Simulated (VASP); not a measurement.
Data:

```
CELL_PARAMETERS angstrom
      0.00000     3.28971     3.28971
      3.28971     0.00000     3.28971
      3.28971     3.28971     0.00000
ATOMIC_POSITIONS crystal
  Ba 0.00000 0.00000 0.00000
  Se 0.50000 0.50000 0.50000
```

These are PBEsol GGA, VASP's PBE PAW potentials (set 64) (plane waves; VASP) values and carry that method's errors. Settings: 520 eV cut-off, 8×8×8 Γ-centred mesh, tetrahedra with Blöchl corrections, potentials Ba_sv Se.

Unless said otherwise, spin-orbit coupling is left out, though it shifts the bands of the heavy elements here.

Question: Tabulate the total density of states (states/eV per cell) against energy (eV; zero at the valence-band maximum or, without a gap, the Fermi level).

Answer: 
```json
[
 {"E (eV)": "-9.93", "DOS (states/eV)": "2.44"},
 {"E (eV)": "-9.59", "DOS (states/eV)": "0.00"},
 {"E (eV)": "-9.13", "DOS (states/eV)": "0.00"},
 {"E (eV)": "-8.79", "DOS (states/eV)": "0.00"},
 {"E (eV)": "-8.34", "DOS (states/eV)": "0.00"},
 {"E (eV)": "-7.99", "DOS (states/eV)": "0.00"},
 {"E (eV)": "-7.65", "DOS (states/eV)": "0.00"},
 {"E (eV)": "-7.20", "DOS (states/eV)": "0.00"},
 {"E (eV)": "-6.85", "DOS (states/eV)": "0.00"},
 {"E (eV)": "-6.40", "DOS (states/eV)": "0.00"},
 {"E (eV)": "-6.06", "DOS (states/eV)": "0.00"},
 {"E (eV)": "-5.60", "DOS (states/eV)": "0.00"},
 {"E (eV)": "-5.26", "DOS (states/eV)": "0.00"},
 {"E (eV)": "-4.92", "DOS (states/eV)": "0.00"},
 {"E (eV)": "-4.46", "DOS (states/eV)": "0.00"},
 {"E (eV)": "-4.12", "DOS (states/eV)": "0.00"},
 {"E (eV)": "-3.66", "DOS (states/eV)": "0.00"},
 {"E (eV)": "-3.32", "DOS (states/eV)": "0.00"},
 {"E (eV)": "-2.98", "DOS (states/eV)": "0.00"},
 {"E (eV)": "-2.52", "DOS (states/eV)": "0.00"},
 {"E (eV)": "-2.18", "DOS (states/eV)": "0.01"},
 {"E (eV)": "-1.72", "DOS (states/eV)": "2.07"},
 {"E (eV)": "-1.38", "DOS (states/eV)": "2.44"},
 {"E (eV)": "-1.04", "DOS (states/eV)": "5.13"},
 {"E (eV)": "-0.58", "DOS (states/eV)": "4.53"},
 {"E (eV)": "-0.24", "DOS (states/eV)": "1.11"},
 {"E (eV)": "0.21", "DOS (states/eV)": "0.00"},
 {"E (eV)": "0.56", "DOS (states/eV)": "0.00"},
 {"E (eV)": "0.90", "DOS (states/eV)": "0.00"},
 {"E (eV)": "1.35", "DOS (states/eV)": "0.00"},
 {"E (eV)": "1.70", "DOS (states/eV)": "0.00"},
 {"E (eV)": "2.15", "DOS (states/eV)": "0.29"},
 {"E (eV)": "2.49", "DOS (states/eV)": "0.49"},
 {"E (eV)": "2.95", "DOS (states/eV)": "0.78"},
 {"E (eV)": "3.29", "DOS (states/eV)": "1.31"},
 {"E (eV)": "3.63", "DOS (states/eV)": "1.51"},
 {"E (eV)": "4.09", "DOS (states/eV)": "1.75"},
 {"E (eV)": "4.43", "DOS (states/eV)": "1.28"},
 {"E (eV)": "4.89", "DOS (states/eV)": "2.80"},
 {"E (eV)": "5.23", "DOS (states/eV)": "3.33"}
]
```
Within 2 eV below the valence-band maximum the largest weight inside VASP's projection spheres is Se p.

The compound is BaSe in the rock salt structure. It was relaxed first.
